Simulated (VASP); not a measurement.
These are PBE GGA, VASP's PBE PAW potentials (set 64) (plane waves; VASP 6.6.1) values and carry that method's errors.

VASP ran on this input.

File POSCAR:
```
FeAl
1.0
  2.9682000000   0.0000000000   0.0000000000
  0.0000000000   2.9682000000   0.0000000000
  0.0000000000   0.0000000000   2.9682000000
Al Fe
1 1
Cartesian
  1.6041000001   1.5341000001   1.4841000000
  0.0000000000   0.0000000000   0.0000000000
```

**INCAR**
```
# general
SYSTEM  = FeAl
PREC    = Accurate
ENCUT   = 400
LREAL   = .FALSE.   # projection in real space or not
LASPH   = .TRUE.

# electronic loop
EDIFF   = 1E-6
NELM    = 100
ALGO    = Normal   # blocked Davidson
LMAXMIX = 4

# smearing
ISMEAR  = 1
SIGMA   = 0.1

# functional
GGA     = PE   # PBE

# ions
IBRION  = 2
NSW     = 40   # most ionic steps
ISIF    = 2
EDIFFG  = -0.01   # ionic stop

# output
LWAVE   = .FALSE.
LCHARG  = .FALSE.
```

File KPOINTS:
```
Automatic
0
Gamma
9 9 9
```

POTCAR, in this order: Al Fe (PBE.64 set). Program: vasp_std.

Q: What will the output report for the number of irreducible k-points (NKPTS), number of bands (NBANDS), largest plane-wave count, number of space-group operations, FFT grid (NGX, NGY, NGZ)?

A: 
```yaml
number of irreducible k-points (NKPTS): 205
number of bands (NBANDS): 9
largest_plane_wave_count: 487
number_of_space_group_operations: 2
FFT grid (NGX, NGY, NGZ): 20 × 20 × 20
```

The compound is FeAl in the CsCl type structure. In the starting cell atoms are displaced from their ideal sites. This run relaxes the ions in a fixed cell. Symmetry was kept, so distortions that lower it aren't found. The run is not spin-polarised, so no magnetic state was tried. The electron count is odd and the run is not spin-polarised, which forces a metal.
